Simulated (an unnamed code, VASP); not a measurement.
# Cross-check of Mg between VASP and the unnamed code, part 2 of 2

Aim: how closely do two programs agree when they are given the same cell, functional and k mesh? Of the first pair: The structure shown is frame 24 of the unnamed code's trajectory.

VASP 6.6.1 and the unnamed code.

So far. Step 3 (VASP: single point, LDA, pair 1): The run ends at a pressure of -0.89 GPa, with forces up to 0.75 eV/Å.

## (4) Comparison

Known differences besides the potentials themselves: the data sets hold 360 valence electrons in the unnamed code (on its default PAW (the set named soft_2) files) and 72 in VASP; the cutoff is 420 eV in the unnamed code and 520 eV in VASP (PREC = Accurate, projectors in real space); VASP's log shows a relativistic correction to its local exchange, the unnamed code's none. Total energies have different zeros and are not compared.

Forces on 7 of the 36 atoms, those with the largest forces and the largest differences (eV/Å; atoms numbered as in POSCAR):

| atom | unnamed code x, y, z | VASP x, y, z |
| --- | --- | --- |
| Mg9 | -0.361, 0.433, 0.187 | -0.364, 0.435, 0.187 |
| Mg12 | -0.061, 0.569, 0.197 | -0.063, 0.572, 0.198 |
| Mg18 | 0.392, -0.264, 0.442 | 0.394, -0.265, 0.444 |
| Mg25 | -0.428, 0.312, -0.287 | -0.430, 0.313, -0.289 |
| Mg32 | 0.386, -0.421, -0.173 | 0.389, -0.422, -0.174 |
| Mg33 | -0.212, -0.708, -0.075 | -0.213, -0.711, -0.076 |
| Mg34 | 0.574, -0.165, 0.432 | 0.578, -0.167, 0.434 |

The forces differ by 1.4 meV/Å r.m.s., which is 0.5 % of the r.m.s. force of 0.255 eV/Å (both taken over all components).

## (5) the unnamed code: dynamics, LDA

One frame of this run of dynamics is then solved in both programs, so the motion causes no difference.

The structure compared here is frame 48 of the unnamed code's trajectory.

This is the run of step 2 again, met here at its other cell.

## (6) VASP: single point, LDA, pair 2

The same cell, functional (in two slightly different forms), mesh and smearing now go to VASP, with its own data sets.

INCAR

```
SYSTEM = Mg
PREC = Accurate
ENCUT = 520
EDIFF = 1E-06
NELM = 120
ISMEAR = -1
SIGMA = 0.1
LREAL = Auto
ALGO = Normal
GGA = PW92
NBANDS = 64
LORBIT = 11
LWAVE = .FALSE.
LCHARG = .FALSE.
ISIF = 2
LASPH = .TRUE.
GGA_COMPAT = .FALSE.
```

POSCAR

```
Mg
1.0
    9.6270000000      0.0000000000      0.0000000000
   -4.8135000000      8.3372300000      0.0000000000
    0.0000000000      0.0000000000     10.4220000000
Mg
36
Direct
    0.0163780890      0.0142457387      0.9968144310
    0.1017903932      0.2316476815      0.2344079831
    0.9834636303      0.9969054470      0.4983112646
    0.1285279422      0.2085464837      0.7511706007
    0.9952180598      0.3141091226      0.0024659374
    0.0676984847      0.5496070038      0.2301861447
    0.0044631363      0.3396211931      0.4946843216
    0.1265608310      0.5405632326      0.7436288620
    0.9983437146      0.6388812591      0.9799462675
    0.1277728778      0.9033695844      0.2586643638
    0.0008856549      0.6718658355      0.4920744579
    0.1173414102      0.8707688285      0.7372769142
    0.3314340303      0.9794775963      0.0003358281
    0.4526641953      0.2447695458      0.2721646517
    0.3281115905      0.9885177691      0.5120514297
    0.4307282836      0.1971997894      0.7467376703
    0.3443022040      0.3590521072      0.9841681059
    0.4398847169      0.5567196779      0.2276338515
    0.3266956064      0.3194346324      0.5049414700
    0.4649462553      0.5583749039      0.7412492804
    0.3470550637      0.6869427856      0.0010458645
    0.4199764472      0.8767660242      0.2806179236
    0.3280420607      0.6664923482      0.5215793514
    0.4593470577      0.8858697673      0.7643158703
    0.6821387335      0.0085280123      0.0007292266
    0.7689603642      0.2152033709      0.2612262522
    0.6614944544      0.9906527708      0.5055939359
    0.8276435308      0.2337227113      0.7562751871
    0.6795609854      0.3314290238      0.0127710612
    0.7624647989      0.5733558988      0.2471982345
    0.6709913511      0.3563173860      0.5156112071
    0.7787044232      0.5680663722      0.7601995778
    0.6666164437      0.6702226039      0.9885434657
    0.7462170265      0.8829191470      0.2605162157
    0.6385523404      0.6583241676      0.4798119363
    0.7926592384      0.8999751716      0.7496641719
```

KPOINTS

```
Automatic mesh
0
Gamma
1 1 1
0 0 0
```

Potentials, in the order of the species: Mg (LDA family, release 64).

Launch:

```bash
> mpirun -np 4 vasp_gam
```

Numbers of over 12 decimals in the logs are rounded to 6 here.

Log:

```text
[banner, memory and clock lines left out]
running    4 mpi-ranks, on    1 nodes
[...]
[... a notice as in an earlier step ...]

 LDA part: xc-table for (Slater(with rela. corr.)+PW92), standard interpolation
 POSCAR, INCAR and KPOINTS ok, starting setup
[...]
entering main loop
       N       E                     dE             d eps       ncg     rms          rms(c)
DAV:   1     0.162278385576E+03    0.16228E+03   -0.23877E+04   128   0.870E+02
DAV:   2    -0.342628989229E+02   -0.19654E+03   -0.17050E+03   176   0.112E+02
DAV:   3    -0.522139231822E+02   -0.17951E+02   -0.16558E+02   160   0.272E+01
DAV:   4    -0.527438511847E+02   -0.52993E+00   -0.50996E+00   160   0.492E+00
[...]
DAV:  12    -0.516364151567E+02    0.14696E-04   -0.38744E-05   152   0.146E-02    0.865E-03
DAV:  13    -0.516364127907E+02    0.23659E-05   -0.43639E-06   144   0.498E-03    0.340E-03
DAV:  14    -0.516364124205E+02    0.37019E-06   -0.69225E-07    88   0.192E-03
   1 F= -.51636412E+02 E0= -.50867102E+02  d E =-.153862E+01
```

From OUTCAR (step 6):

```text
  Total       -5.8033884     -5.2823191     -8.4030094      0.4747122     -0.8399854     -1.0743895
  in kB      -11.1154844    -10.1174576    -16.0946526      0.9092371     -1.6088609     -2.0578254
  external PRESSURE =     -12.4425315 kB  Pullay stress =       0.0000000 kB

 POSITION                                       TOTAL-FORCE (eV/Angst)
 -----------------------------------------------------------------------------------
      0.08910      0.11877     10.38880        -0.013200     -0.137117      0.019406
     -0.13510      1.93130      2.44300         0.125726     -0.104341      0.357089
      4.66920      8.31143      5.19340         0.214208      0.136718      0.001583
      0.23350      1.73870      7.82870        -0.280178      0.157070     -0.102481
      8.06900      2.61880      0.02570        -0.013187      0.325264     -0.097365
     -1.99380      4.58220      2.39900         0.291197     -0.020357      0.125066
     -1.59180      2.83150      5.15560        -0.042693     -0.215307      0.001037
     -1.38360      4.50680      7.75010        -0.192355      0.122882      0.254461
      6.53580      5.32650     10.21300        -0.058685      0.236761     -0.018722
     -3.11830      7.53160      2.69580        -0.123101     -0.044553     -0.104126
     -3.22550      5.60150      5.12840         0.001613     -0.024142     -0.071203
     -3.06180      7.25980      7.68390         0.026465      0.054996      0.216196
     -1.52400      8.16613      0.00350        -0.170808      0.220024      0.043237
      3.17960      2.04070      2.83650        -0.014794     -0.198390     -0.233680
[...]
-----------------------------------------------------------------------------------
    total drift:                                0.000610     -0.002568      0.000137

  FREE ENERGIE OF THE ION-ELECTRON SYSTEM (eV)
  ---------------------------------------------------
  free  energy   TOTEN  =       -51.6364124205 eV

  energy  without entropy=      -50.0977925427  energy(sigma->0) =      -50.86710248

[... 2 parts as in an earlier step ...]

[... 1 further part left out ...]
[key lines of the parts left out:]
E-fermi :   2.7639
```

The run ends at a pressure of -1.24 GPa, with forces up to 0.49 eV/Å.

## (7) Comparison

What differs besides the data sets and the points named for the pairs above, as far as they apply: the data sets hold 360 valence electrons in the unnamed code (on its default PAW (the set named soft_2) files) and 72 in VASP. Total energies have different zeros and are not compared.

Forces on 8 of the 36 atoms, those with the largest forces and the largest differences (eV/Å; atoms numbered as in POSCAR):

| atom | unnamed code x, y, z | VASP x, y, z |
| --- | --- | --- |
| Mg2 | 0.125, -0.104, 0.356 | 0.126, -0.104, 0.357 |
| Mg4 | -0.280, 0.156, -0.102 | -0.280, 0.157, -0.102 |
| Mg5 | -0.014, 0.323, -0.097 | -0.013, 0.325, -0.097 |
| Mg8 | -0.194, 0.122, 0.254 | -0.192, 0.123, 0.254 |
| Mg23 | 0.153, 0.225, -0.209 | 0.153, 0.226, -0.209 |
| Mg28 | -0.420, -0.220, -0.118 | -0.423, -0.222, -0.118 |
| Mg33 | -0.041, 0.055, 0.124 | -0.042, 0.057, 0.125 |
| Mg34 | 0.122, 0.049, -0.316 | 0.122, 0.049, -0.317 |

The forces differ by 0.9 meV/Å r.m.s., which is 0.6 % of the r.m.s. force of 0.154 eV/Å (both taken over all components).

## (8) the unnamed code: dynamics, LDA

One frame of this run of dynamics is then solved in both programs, so the motion causes no difference.

The structure compared here is frame 72 of the unnamed code's trajectory.

This is the run of step 2 again, met here at its other cell.

## (9) VASP: single point, LDA, pair 3

The same cell, functional (in two slightly different forms), mesh and smearing now go to VASP, with its own data sets.

INCAR is that of step 6.

POSCAR

```
Mg
1.0
    9.6270000000      0.0000000000      0.0000000000
   -4.8135000000      8.3372300000      0.0000000000
    0.0000000000      0.0000000000     10.4220000000
Mg
36
Direct
    0.0323407336      0.0313377465      0.0017846862
    0.1143498615      0.2182499463      0.2606121666
    0.9976288078      0.0095715244      0.5037612742
    0.1332342406      0.2301123994      0.7370658223
    0.0192112045      0.3285023923      0.9912204951
    0.0805673148      0.5560240032      0.2287085012
    0.9813986345      0.3245922207      0.5138265208
    0.1230548868      0.5195490589      0.7566589906
    0.9978195190      0.6712181384      0.9801477643
    0.1195405878      0.9005748912      0.2453559777
    0.0166903275      0.6841960699      0.4823162541
    0.1340384801      0.8968086523      0.7551045865
    0.3166222304      0.9900326607      0.0080598733
    0.4279766296      0.2237313832      0.2580790635
    0.3236618934      0.9921040921      0.5065246594
    0.4408114304      0.2148315448      0.7632028401
    0.3343158746      0.3255757608      0.9929668010
    0.4568316263      0.5464045013      0.2501343312
    0.3284514709      0.3096711977      0.5012761466
    0.4624072410      0.5754429229      0.7344175782
    0.3344452219      0.6581082686      0.9992899635
    0.4319928206      0.9018582911      0.2814622913
    0.3333668860      0.6796142124      0.4943005181
    0.4658236440      0.9085871447      0.7640663980
    0.6689976684      0.0135536623      0.9910189983
    0.7584536919      0.2017936413      0.2387449626
    0.6586885728      0.0034267976      0.5040971023
    0.7863467520      0.2167986250      0.7486662829
    0.6886192803      0.3520593770      0.0236998657
    0.7817062424      0.5784535151      0.2367108041
    0.6547063729      0.3351113020      0.5299750528
    0.7871616415      0.5319632540      0.7468048359
    0.6363959884      0.6362904706      0.9859240069
    0.7667147297      0.8766100971      0.2613989637
    0.6551963983      0.6598474553      0.4894549990
    0.7680649133      0.8858337841      0.7477547496
```

KPOINTS is that of step 6.

Launch:

```bash
> mpirun -np 4 vasp_gam
```

Log:

```text
[... set-up lines as in an earlier step ...]
 entering main loop
       N       E                     dE             d eps       ncg     rms          rms(c)
DAV:   1     0.163533989378E+03    0.16353E+03   -0.23797E+04   128   0.869E+02
DAV:   2    -0.343162113414E+02   -0.19785E+03   -0.17215E+03   176   0.112E+02
DAV:   3    -0.522301631379E+02   -0.17914E+02   -0.16617E+02   160   0.274E+01
DAV:   4    -0.527125147260E+02   -0.48235E+00   -0.46620E+00   144   0.477E+00
[...]
DAV:  12    -0.514096428738E+02    0.12374E-04   -0.43713E-05   144   0.160E-02    0.892E-03
DAV:  13    -0.514096403325E+02    0.25413E-05   -0.52060E-06   144   0.542E-03    0.348E-03
DAV:  14    -0.514096399668E+02    0.36570E-06   -0.76881E-07    80   0.204E-03
   1 F= -.51409640E+02 E0= -.50650087E+02  d E =-.151911E+01
```

Hardware: 4 MPI ranks of Intel Xeon 6975P-C (Granite Rapids), shared host.

OUTCAR, selected parts (step 9):

```text
  Total       -5.5588552     -3.0658125     -6.7958861      0.6434078      0.4123281     -0.7060982
  in kB      -10.6471194     -5.8720852    -13.0164589      1.2323473      0.7897502     -1.3524208
  external PRESSURE =      -9.8452211 kB  Pullay stress =       0.0000000 kB

 POSITION                                       TOTAL-FORCE (eV/Angst)
 -----------------------------------------------------------------------------------
      0.16050      0.26127      0.01860        -0.114915     -0.430344     -0.002100
      0.05030      1.81960      2.71610        -0.168284      0.129310     -0.140522
      9.55810      0.07980      5.25020         0.159443     -0.110345      0.001866
      0.17500      1.91850      7.68170        -0.114028     -0.283550      0.314898
     -1.39630      2.73880     10.33050        -0.357872     -0.013678      0.235664
     -1.90080      4.63570      2.38360         0.186007     -0.051352      0.060292
      7.88550      2.70620      5.35510         0.163183      0.047868     -0.269847
     -1.31620      4.33160      7.88590        -0.468769      0.549058     -0.129640
      6.37510      5.59610     10.21510         0.014622     -0.043015      0.154485
     -3.18410      7.50830      2.55710        -0.089770     -0.074399      0.129146
     -3.13270      5.70430      5.02670        -0.257990     -0.185680      0.049041
     -3.02640      7.47690      7.86970        -0.156096     -0.118824     -0.174030
     -1.71740      8.25413      0.08400         0.360717      0.122113      0.034314
      3.04320      1.86530      2.68970         0.256976     -0.170798     -0.106212
[...]
-----------------------------------------------------------------------------------
    total drift:                               -0.001802      0.000431     -0.001110

  FREE ENERGIE OF THE ION-ELECTRON SYSTEM (eV)
  ---------------------------------------------------
  free  energy   TOTEN  =       -51.4096399668 eV

  energy  without entropy=      -49.8905338341  energy(sigma->0) =      -50.65008690

[... 2 parts as in an earlier step ...]

[... 1 further part left out ...]
[key lines of the parts left out:]
E-fermi :   2.7559
```

The k-mesh is coarse for a metal.

The run ends at a pressure of -0.98 GPa, with forces up to 0.73 eV/Å.

## (10) Comparison

What differs besides the data sets and the points named for the pairs above, as far as they apply: the data sets hold 360 valence electrons in the unnamed code (on its default PAW (the set named soft_2) files) and 72 in VASP. Total energies have different zeros and are not compared.

Forces on 8 of the 36 atoms, those with the largest forces and the largest differences (eV/Å; atoms numbered as in POSCAR):

| atom | unnamed code x, y, z | VASP x, y, z |
| --- | --- | --- |
| Mg1 | -0.115, -0.429, -0.003 | -0.115, -0.430, -0.002 |
| Mg8 | -0.467, 0.546, -0.130 | -0.469, 0.549, -0.130 |
| Mg19 | -0.253, 0.398, -0.017 | -0.253, 0.399, -0.017 |
| Mg22 | 0.122, -0.080, -0.519 | 0.123, -0.081, -0.522 |
| Mg23 | 0.222, -0.226, 0.307 | 0.223, -0.228, 0.310 |
| Mg31 | 0.178, -0.215, -0.486 | 0.177, -0.218, -0.487 |
| Mg32 | -0.171, 0.467, 0.261 | -0.172, 0.468, 0.263 |
| Mg33 | 0.330, 0.284, 0.099 | 0.332, 0.284, 0.098 |

The forces differ by 1.2 meV/Å r.m.s., which is 0.6 % of the r.m.s. force of 0.206 eV/Å (both taken over all components).

## (11) Outcome

* r.m.s. force difference (single point, LDA, pair 1): 0.54 % of the r.m.s. force
* r.m.s. force difference (single point, LDA, pair 2): 0.91 meV/Å
* r.m.s. force difference (single point, LDA, pair 3): 0.60 % of the r.m.s. force

The r.m.s. force difference is 0.60 % of the r.m.s. force (single point, LDA, pair 3), within the 3 % picked in this series as the mark of a large difference. The data sets hold unlike numbers of valence electrons (360 in the unnamed code and 72 in VASP), so part of the differences may come from the potentials. How closely two codes agree says nothing of how well the functional describes the real material.

[Lines on the potential files, build, host, timing and source positions are cut from VASP's logs without a mark.]

[Logs are printed without paths, hosts, clocks, repeated set-up lines and the standing remarks that a program may print on its own settings, such as how far it seeks lower states.]

[Hosts, paths, dates, database ids (printed as entryN), source tags and the programs' standing remarks are cut or masked in the printed files.]

[VASP runs that did not converge can be left out without a line of their own.]
